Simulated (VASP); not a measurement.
VASP runs on LiCl (rock salt) share one base input (PBE GGA, plane waves, VASP's PBE PAW potentials (set 64)) and change the settings named in each case.

File POSCAR:
```
LiCl
1.0
  0.0000000000   2.5060050000   2.6410970000
  2.5897710000   0.0000000000   2.6410970000
  2.5897710000   2.5060050000   0.0000000000
Li Cl
1 1
Cart
  0.0000000000   0.0000000000   0.0000000000
  2.6450885086   2.5060050000   2.6410970000
```

### KPOINTS
```
Automatic
0
G
  8 8 8
```

INCAR:
```
SYSTEM = LiCl
PREC = Accurate
ENCUT = 520
EDIFF = 1E-6
NELM = 100
ALGO = Normal
LREAL = .FALSE.
LASPH = .TRUE.
ISMEAR = 0
SIGMA = 0.05
GGA = PE
LWAVE = .FALSE.
LCHARG = .FALSE.
ISIF = 2
```

POTCAR, in this order: Li_sv Cl (PBE.64 set). Program: vasp_std.

```
change       pressure (GPa)  electronic steps
-----------  --------------  ----------------
base run              -0.05                12
NBANDS = 6            -0.06                12
NBANDS = 7            -0.06                12
NBANDS = 13           -0.05                12
NBANDS = 18           -0.06                12
```

The compound is LiCl in the rock salt structure. The cell is strained away from cubic and was not relaxed at this level, and atoms are displaced from their ideal sites. The small differences in pressure are noise from the electronic convergence, not an effect of the number of bands: all the occupied bands are included in every run, and extra empty ones don't change the converged ground state.
